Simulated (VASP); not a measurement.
# ScAs2Rh (alpha-NaFeO2 type (invented)) (R-3m) in VASP: a series of runs

Runs on ScAs2Rh (alpha-NaFeO2 type (invented)). Level: LDA. Tasks: single point, relaxation of cell and atoms.

All numbers are computed with VASP 6.6.1; they aren't measurements. Logs are shortened: lines on timing, memory, paths and dates and some standing lists are left out, and cuts for length are marked.

### 1 The cell of the first run

It takes space group R-3m (No. 166, trigonal). The conventional cell has a = 3.837 Å, b = 3.837 Å, c = 15.790 Å, α = 90.00°, β = 90.00°, γ = 120.00°. Within 3.5 Å of Sc (site symmetry -3m) lie 6 As at 2.68 Å and 6 Rh at 3.44 Å. Rh (site symmetry -3m) has 6 As at 2.49 Å within 3.3 Å. Within 3.3 Å of As (site symmetry 3m) lie 3 Rh at 2.49 Å and 3 Sc at 2.68 Å and 3 As at 3.16 Å.

### 2 Single point, LDA

INCAR

```
SYSTEM = ScAs2Rh
PREC     = Accurate       ! precision mode
ENCUT    = 520            ! plane-wave cutoff, eV
EDIFF    = 1E-6           ! SCF threshold, eV
ISMEAR   = 0              ! smearing method
SIGMA    = 0.1            ! smearing width, eV
LREAL    = .FALSE.        ! projectors in reciprocal space
LASPH    = .TRUE.         ! aspherical terms in the spheres
NELM     = 60             ! most SCF steps
ALGO     = Normal         ! electronic algorithm
ISIF     = 2              ! what is computed and relaxed
LWAVE    = .FALSE.        ! write WAVECAR
LCHARG   = .FALSE.        ! write CHGCAR
NBANDS   = 26             ! bands
```

KPOINTS

```
Automatic mesh
0
G
  6 6 6
  0 0 0
```

POSCAR

```
ScAs2Rh
1.0
    1.9182774871      1.1075180235      5.2633020130
   -1.9182774871      1.1075180235      5.2633020130
    0.0000000000     -2.2150360471      5.2633020130
Sc Rh As
1 1 2
Direct
    1.0000000000      0.0000000000      0.0000000000
    0.5000000000      0.5000000000      0.5000000000
    0.2382153234      0.2382153234      0.2382153234
    0.7617846766      0.7617846766      0.7617846766
```

Potentials or basis: VASP PAW LDA potentials, release 64 (Sc_sv, Rh_pv, As).

Run with:

```console
$ cat potpaw_LDA.64/Sc_sv/POTCAR potpaw_LDA.64/Rh_pv/POTCAR potpaw_LDA.64/As/POTCAR > POTCAR
$ mpirun -np 1 vasp_std > vasp.out
```

OUTCAR:

```text
SYSTEM = ScAs2Rh
   PREC = Accurate
   ENCUT = 520
   EDIFF = 1E-6
   ISMEAR = 0
   LREAL = .FALSE.
   LASPH = .TRUE.
   NELM = 60
   ISIF = 2

 ion  position               nearest neighbor table
   1  0.000  0.000  0.000-   4 2.68   3 2.68   4 2.68   4 2.68   3 2.68   3 2.68
   2  0.500  0.500  0.500-   3 2.49   4 2.49   3 2.49   3 2.49   4 2.49   4 2.49
   3  0.238  0.238  0.238-   2 2.49   2 2.49   2 2.49   1 2.68   1 2.68   1 2.68
   4  0.762  0.762  0.762-   2 2.49   2 2.49   2 2.49   1 2.68   1 2.68   1 2.68

  LATTYP: Found a trigonal (rhomboedric) cell.
 ALAT       =     5.7104056572
 COS(alpha) =     0.7743065612

  Lattice vectors:

 A1 = (   1.9182774871,   1.1075180235,   5.2633020130)
 A2 = (  -1.9182774871,   1.1075180235,   5.2633020130)
 A3 = (   0.0000000000,  -2.2150360471,   5.2633020130)

Analysis of symmetry for initial positions (statically):
=====================================================================
 Subroutine PRICEL returns:
 Original cell was already a primitive cell.

 Routine SETGRP: Setting up the symmetry group for a
 trigonal (rhombohedral) supercell.

 Subroutine GETGRP returns: Found 12 space group operations
 (whereof 12 operations were pure point group operations)
 out of a pool of 12 trial point group operations.

The static configuration has the point symmetry D_3d.

Analysis of symmetry for dynamics (positions and initial velocities):
=====================================================================
 Subroutine PRICEL returns:
 Original cell was already a primitive cell.

 Routine SETGRP: Setting up the symmetry group for a
 trigonal (rhombohedral) supercell.

 Subroutine GETGRP returns: Found 12 space group operations
 (whereof 12 operations were pure point group operations)
 out of a pool of 12 trial point group operations.

The dynamic configuration has the point symmetry D_3d.

 Subroutine INISYM returns: Found 12 space group operations
 (whereof 12 operations are pure point group operations),
 and found     1 'primitive' translations

----------------------------------------------------------------------------------------

                                     Primitive cell

  volume of cell :      67.0922

  direct lattice vectors                    reciprocal lattice vectors
     1.918277487  1.107518023  5.263302013     0.260650507  0.150486641  0.063331599
    -1.918277487  1.107518023  5.263302013    -0.260650507  0.150486641  0.063331599
     0.000000000 -2.215036047  5.263302013     0.000000000 -0.300973281  0.063331599

  length of vectors
     5.710405657  5.710405657  5.710405657     0.307564314  0.307564314  0.307564314

  position of ions in fractional coordinates (direct lattice)
     0.000000000  0.000000000  0.000000000
     0.500000000  0.500000000  0.500000000
     0.238215323  0.238215323  0.238215323
     0.761784677  0.761784677  0.761784677

  ion indices of the primitive-cell ions
   primitive index   ion index
                 1           1
                 2           2
                 3           3
                 4           4

----------------------------------------------------------------------------------------

 KPOINTS: Automatic mesh

Automatic generation of k-mesh.
 Grid dimensions read from file:
 generate k-points for:    6    6    6

 Generating k-lattice:

  Cartesian coordinates                     Fractional coordinates (reciprocal lattice)
     0.043441751  0.025081107  0.010555267     0.166666667  0.000000000  0.000000000
    -0.043441751  0.025081107  0.010555267     0.000000000  0.166666667  0.000000000
     0.000000000 -0.050162214  0.010555267     0.000000000  0.000000000  0.166666667

  Length of vectors
     0.051260719  0.051260719  0.051260719

  Shift w.r.t. Gamma in fractional coordinates (k-lattice)
     0.000000000  0.000000000  0.000000000

 Subroutine IBZKPT returns following result:
 ===========================================

 Found     32 irreducible k-points:

 Following reciprocal coordinates:
            Coordinates               Weight
  0.000000  0.000000  0.000000      1.000000
  0.166667  0.000000  0.000000      6.000000
  0.333333  0.000000 -0.000000      6.000000
  0.500000 -0.000000 -0.000000      3.000000
  0.166667  0.166667  0.000000      6.000000
  0.333333  0.166667 -0.000000     12.000000
[... 16 lines left out ...]
  0.500000  0.500000  0.166667      6.000000
 -0.333333  0.500000  0.166667     12.000000
 [... further k-points ...]
   k-points           NKPTS =     32   k-points in BZ     NKDIM =     32   number of bands    NBANDS=     26
   number of dos      NEDOS =    301   number of ions     NIONS =      4
   total plane-waves  NPLWV =  74088
   dimension x,y,z NGX =    42 NGY =   42 NGZ =   42
   dimension x,y,z NGXF=    84 NGYF=   84 NGZF=   84
   ions per type =               1   1   2
   NGX,Y,Z   is equivalent  to a cutoff of  12.23, 12.23, 12.23 a.u.
   NGXF,Y,Z  is equivalent  to a cutoff of  24.45, 24.45, 24.45 a.u.
 SYSTEM =  ScAs2Rh
   PREC   = accura    normal or accurate (medium, high low for compatibility)
   ISTART =      0    job   : 0-new  1-cont  2-samecut
   ICHARG =      2    charge: 1-file 2-atom 10-const
   ISPIN  =      1    spin polarized calculation?
   LNONCOLLINEAR =      F non collinear calculations
   LSORBIT =      F    spin-orbit coupling
   LASPH  =      T    aspherical Exc in radial PAW
   ENCUT  =  520.0 eV  38.22 Ry    6.18 a.u.  10.62 10.62 10.62*2*pi/ulx,y,z
   NELM   =     60;   NELMIN=  2; NELMDL= -5     # of ELM steps
   EDIFF  = 0.1E-05   stopping-criterion for ELM
   LREAL  =      F    real-space projection
   EDIFFG = 0.1E-04   stopping-criterion for IOM
   NSW    =      0    number of steps for IOM
   IBRION =     -1    ionic relax: 0-MD 1-quasi-New 2-CG
   NFREE  =      0    steps in history (QN), initial steepest desc. (CG)
   ISIF   =      2    stress and relaxation
   ISYM   =      2    0-nonsym 1-usesym 2-fastsym
   POTIM  = 0.5000    time-step for ionic-motion
   TEBEG  =    0.0;   TEEND  =   0.0 temperature during run
   PSTRESS=    0.0 pullay stress
   NELECT =      36.0000    total number of electrons
   NUPDOWN=      -1.0000    fix difference up-down
   EMIN   =  10.00;   EMAX   =-10.00  energy-range for DOS
   EFERMI =   0.00;   METHOD = LEGACY
   ISMEAR =     0;   SIGMA  =   0.10  broadening in eV -4-tet -1-fermi 0-gaus
   EFERMI_NEDOS =   21; number of points for ismear=-14 and -15
   IALGO  =     38    algorithm
   IMIX   =      4    mixing-type and parameters
     AMIX     =   0.40;   BMIX     =  1.00
     AMIX_MAG =   1.60;   BMIX_MAG =  1.00
  volume/ion in A,a.u.               =      16.77       113.19
  Fermi-wavevector in a.u.,A,eV,Ry     =   1.330307  2.513915 24.078443  1.769716
  Thomas-Fermi vector in A             =   2.459403
   LORBIT       =      0    0 simple, 1 ext, 2 COOP (PROOUT), +10 PAW based schemes
   GGA     = CA    functional components
   LHFCALC =     F    Hartree Fock is set to
   AEXX    =    0.0000 exact exchange contribution
   IVDW    =     0    specifies the selected vdW correction
   LEPSILON=     F    determine dielectric tensor
   LRPA    =     F    only Hartree local field effects (RPA)
 non-spin polarized calculation
 Gauss-broadening in eV      SIGMA  =   0.10
  energy-cutoff  :      520.00
  volume of cell :       67.09
 maximum number of plane-waves:      1827
   NGX = 21   NGY = 21   NGZ = 21

 number of electron      35.9999998 magnetization

 Free energy of the ion-electron system (eV)
  ---------------------------------------------------
  ext. energy  EPLUGINS =         0.00000000
  ---------------------------------------------------
  free energy    TOTEN  =       -29.50457533 eV

  energy without entropy =      -29.50075685  energy(sigma->0) =      -29.50266609

 E-fermi :   8.0507     XC(G=0): -11.8195

 val. band max:        7.9627553203   @ k =  -0.3333   0.3333   0.3333
 cond. band min:       8.0723393522   @ k =   0.5000   0.3333   0.3333
 fundamental gap:      0.1095840318
 Fermi energy:         8.0506969174

 k-point     1 :       0.0000    0.0000    0.0000
  band No.  band energies     occupation
      1     -41.3289      2.00000
      2     -38.6610      2.00000
      3     -38.6610      2.00000
      4     -38.5625      2.00000
      5     -20.4470      2.00000
      6     -20.2815      2.00000
[... 18 lines left out ...]
     25      13.5181      0.00000
     26      13.6236      0.00000

 k-point     2 :       0.1667    0.0000    0.0000
  band No.  band energies     occupation
      1     -41.3272      2.00000
      2     -38.6649      2.00000
      3     -38.6619      2.00000
      4     -38.5619      2.00000
      5     -20.4424      2.00000
      6     -20.3045      2.00000
[... 18 lines left out ...]
     25      12.2047      0.00000
     26      12.5181      0.00000

 k-point     3 :       0.3333    0.0000   -0.0000
  band No.  band energies     occupation
      1     -41.3239      2.00000
      2     -38.6725      2.00000
      3     -38.6638      2.00000
      4     -38.5608      2.00000
      5     -20.4330      2.00000
      6     -20.3500      2.00000
[... 18 lines left out ...]
     25      11.6482      0.00000
     26      13.4821      0.00000

 k-point     4 :       0.5000   -0.0000   -0.0000
  band No.  band energies     occupation
      1     -41.3223      2.00000
      2     -38.6762      2.00000
      3     -38.6647      2.00000
      4     -38.5602      2.00000
      5     -20.4285      2.00000
      6     -20.3724      2.00000
[... 18 lines left out ...]
     25      12.1440      0.00000
     26      13.3233      0.00000
[... 496 lines left out ...]
      1     -41.3222      2.00000
      2     -38.6743      2.00000
      3     -38.6666      2.00000
      4     -38.5602      2.00000
      5     -20.4282      2.00000
      6     -20.3603      2.00000
[... 18 lines left out ...]
     25      13.2641      0.00000
     26      14.1172      0.00000

 k-point    23 :       0.5000    0.5000    0.1667
  band No.  band energies     occupation
      1     -41.3239      2.00000
      2     -38.6725      2.00000
      3     -38.6638      2.00000
      4     -38.5608      2.00000
      5     -20.4340      2.00000
      6     -20.3494      2.00000
[... 18 lines left out ...]
     25      12.6237      0.00000
     26      13.5424      0.00000

 k-point    24 :      -0.3333    0.5000    0.1667
  band No.  band energies     occupation
      1     -41.3222      2.00000
      2     -38.6744      2.00000
      3     -38.6666      2.00000
      4     -38.5602      2.00000
      5     -20.4286      2.00000
      6     -20.3600      2.00000
[... 18 lines left out ...]
     25      12.2150      0.00000
     26      13.2715      0.00000

 [... further k-points ...]

------------------------ aborting loop because EDIFF is reached ----------------------------------------

  FORCE on cell =-STRESS in cart. coord.  units (eV):
  Direction    XX          YY          ZZ          XY          YZ          ZX
  --------------------------------------------------------------------------------------
  -------------------------------------------------------------------------------------
  Total        0.2021199      0.2021199      0.1887059      0.0000000     -0.0000000      0.0000000
  in kB        4.8266727      4.8266727      4.5063446      0.0000000     -0.0000000      0.0000000
  external PRESSURE =       4.7198967 kB  Pullay stress =       0.0000000 kB

 VOLUME and BASIS-vectors are now :
 -----------------------------------------------------------------------------
  energy-cutoff  :      520.00
  volume of cell :       67.09
      direct lattice vectors                 reciprocal lattice vectors
     1.918277487  1.107518023  5.263302013     0.260650507  0.150486641  0.063331599
    -1.918277487  1.107518023  5.263302013    -0.260650507  0.150486641  0.063331599
     0.000000000 -2.215036047  5.263302013     0.000000000 -0.300973281  0.063331599

 POSITION                                       TOTAL-FORCE (eV/Angst)
 -----------------------------------------------------------------------------------
      0.00000      0.00000      0.00000        -0.000000      0.000000      0.000000
      0.00000     -0.00000      7.89495         0.000000      0.000000      0.000000
      0.00000     -0.00000      3.76140        -0.000000     -0.000000      0.053474
      0.00000     -0.00000     12.02851        -0.000000      0.000000     -0.053474
 -----------------------------------------------------------------------------------
    total drift:                                0.000000      0.000000     -0.000000

  FREE ENERGIE OF THE ION-ELECTRON SYSTEM (eV)
  ---------------------------------------------------
  free  energy   TOTEN  =       -29.5045753304 eV

  energy  without entropy=      -29.5007568511  energy(sigma->0) =      -29.50266609
```

Run time: 68 s. Hardware: 1 thread of AMD EPYC 9R45 (Zen 5), shared host; peak memory 0.21 GiB.

What came out:

```
Free energy            : -29.5046 eV
Pressure               : 0.5 GPa
Largest force          : 0.053 eV/Å
Band gap on the k mesh : zero (bands 18 and 19 overlap by 0.66 eV)
```

Forces on the atoms (eV/Å):
```
Sc   0.000  0.000  0.000
Rh   0.000  0.000  0.000
As   0.000  0.000  0.053
As   0.000  0.000 -0.053
```

Levels at points of the mesh, in eV from the Fermi level:
```
           k point  band 16  band 17  band 18  band 19  band 20  band 21
(0.00, 0.00, 0.00)    -0.44    -0.44     0.08     0.08     0.99     1.40
(0.50, 0.00, 0.00)    -2.54    -2.41    -1.61     1.09     1.60     1.87
(0.50, 0.50, 0.00)    -2.61    -2.31    -0.61     0.20     0.96     1.77
(0.50, 0.50, 0.50)    -2.19    -2.19    -0.68     0.42     0.83     0.83
```

### 3 Relaxation of cell and atoms, LDA

This run uses another cell than the first one, of 19.85 Å³/atom.

INCAR

```
PREC = Accurate
ENCUT = 600
EDIFF = 1E-6
ISMEAR = 0
SIGMA = 0.1
LREAL = F
LASPH = T
NELM = 60
ALGO = Normal
ISIF = 3
LWAVE = F
LCHARG = F
GGA = CA
IBRION = 2
NSW = 100
EDIFFG = -0.05
```

KPOINTS

```
Automatic mesh
0
Gamma
  6 6 6
```

POSCAR

```
ScAs2Rh
1.0
    1.9144920000      1.1053320000      6.2527030000
   -1.9144920000      1.1053320000      6.2527030000
    0.0000000000     -2.2106640000      6.2527030000
Sc Rh As
1 1 2
Direct
    1.0000000000      0.0000000000      0.0000000000
    0.5000000000      0.5000000000      0.5000000000
    0.2500000000      0.2500000000      0.2500000000
    0.7500000000      0.7500000000      0.7500000000
```

Potentials or basis: VASP PAW LDA potentials, release 64 (Sc_sv, Rh_pv, As).

Run with:

```console
$ cat potpaw_LDA.64/Sc_sv/POTCAR potpaw_LDA.64/Rh_pv/POTCAR potpaw_LDA.64/As/POTCAR > POTCAR
$ mpirun -np 1 vasp_std > vasp.out
```

Run time: 14 min. Hardware: 1 thread of AMD EPYC 9R45 (Zen 5), shared host; peak memory 0.35 GiB.

It converged, with:

* Free energy: -29.5072 eV
* Relaxed volume: 16.86 Å³/atom
* Relaxed cell: a = 5.737 Å, b = 5.737 Å, c = 5.737 Å, α = 39.06°, β = 39.06°, γ = 39.06°
* Space group after relaxing (to 0.1 Å): R-3m (No. 166)
* Energy gained by relaxing: 344.0 meV/atom
* Ionic steps: 9
* Pressure after relaxing: -0.1 GPa
* Largest force after relaxing: 0.029 eV/Å
* Band gap on the k mesh: zero (bands 18 and 19 overlap by 0.66 eV)

Forces in eV/Å, atoms in the order of the input:
```
Sc   0.000  0.000  0.000
Rh   0.000  0.000  0.000
As   0.000  0.000  0.029
As   0.000  0.000 -0.029
```

Stress tensor (GPa, compression positive):
```
 0.02  0.00  0.00
 0.00  0.02  0.00
 0.00  0.00 -0.36
```

Step by step:
| step | energy change (eV) | largest force (eV/Å) | pressure (GPa) | volume (Å³) |
| --- | --- | --- | --- | --- |
| 1 | 0.0000 | 1.9015 | -14.04 | 79.39 |
| 2 | -0.7017 | 1.1225 | 19.16 | 60.96 |
| 3 | -0.9081 | 1.6422 | 4.35 | 66.03 |
| 4 | -1.2991 | 0.4505 | 3.28 | 66.16 |
| 5 | -1.3577 | 0.2971 | 3.27 | 66.12 |
| 6 | -1.3584 | 0.2441 | 3.28 | 66.12 |
| 7 | -1.3433 | 0.1447 | -4.47 | 69.58 |
| 8 | -1.3749 | 0.0681 | -0.19 | 67.54 |
| 9 | -1.3758 | 0.0292 | -0.11 | 67.43 |

Final structure:
```cif
data_structure
_symmetry_space_group_name_H-M 'P 1'
_symmetry_Int_Tables_number 1
_cell_length_a 5.7372
_cell_length_b 5.7372
_cell_length_c 5.7372
_cell_angle_alpha 39.056
_cell_angle_beta 39.056
_cell_angle_gamma 39.056
_cell_volume 67.43
loop_
_atom_site_label
_atom_site_type_symbol
_atom_site_fract_x
_atom_site_fract_y
_atom_site_fract_z
_atom_site_occupancy
Sc1 Sc 0.00000 0.00000 0.00000 1
Rh1 Rh 0.50000 0.50000 0.50000 1
As1 As 0.23828 0.23828 0.23828 1
As2 As 0.76172 0.76172 0.76172 1
```

Levels at points of the mesh, in eV from the Fermi level:
```tsv
k point	band 15	band 16	band 17	band 18	band 19	band 20	band 21	band 22
(0.00, 0.00, 0.00)	-1.54	-0.45	-0.45	0.08	0.08	0.99	1.39	1.39
(0.50, 0.00, 0.00)	-3.30	-2.52	-2.39	-1.62	1.05	1.58	1.85	1.99
(0.50, 0.50, 0.00)	-2.83	-2.58	-2.29	-0.66	0.19	0.93	1.75	2.13
(0.50, 0.50, 0.50)	-2.39	-2.17	-2.17	-0.69	0.44	0.84	0.84	2.77
```

Caveat: the volume moved by over 15 % at a fixed basis, so the end points are rough; the relaxation stopped at a loose force limit of 0.05 eV/Å, so its end isn't a converged minimum.

The gap in the log of VASP goes by the Fermi energy; the results here count the filled bands.